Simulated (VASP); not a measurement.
```xyz
16
Lattice="6.6258 0.0000 0.0000 0.0000 4.6851 0.0000 0.0000 0.0000 34.0307" Properties=species:S:1:pos:R:3 pbc="T T T"
Ag     6.2042     0.0000    24.5891
Ag     3.5052     2.3426    23.0569
Ag     0.0418     0.0000    20.5859
Ag     3.3375     2.3426    18.2002
Ag     0.0246     0.0000    15.8305
Ag     3.3547     2.3426    13.4448
Ag     0.1923     0.0000    10.9738
Ag     2.8913     2.3426     9.4416
I      1.7728     0.0000    22.8819
I      4.9917     2.3426    25.4513
I      1.6624     0.0000    18.1965
I      4.9875     2.3426    20.5737
I      1.6746     0.0000    13.4570
I      4.9753     2.3426    15.8342
I      1.6788     0.0000     8.5794
I      5.0857     2.3426    11.1488
```

Level of theory: PBE GGA, VASP's PBE PAW potentials (set 64) (plane waves; VASP). Run with PREC = Normal, 400 eV cut-off, 3×4×1 Γ-centred mesh, Gaussian smearing of 0.050 eV, potentials Ag I.

Unless said otherwise, spin-orbit coupling is left out, though it shifts the bands of the heavy elements here.

Q: Estimate the energy per atom (σ→0), band gap (on the k-mesh) with the smallest direct gap where there is one.

A: 
```yaml
band gap (on the k-mesh): 1.57 eV
smallest direct gap (on the k-mesh): 1.57 eV
energy per atom (σ→0): -2.376 eV/atom
```

Only differences to runs with the same potentials and settings are physical.

The cell is a thin slab with vacuum, built from AgI (zinc blende, whereas wurtzite is the usual form): (110) face.
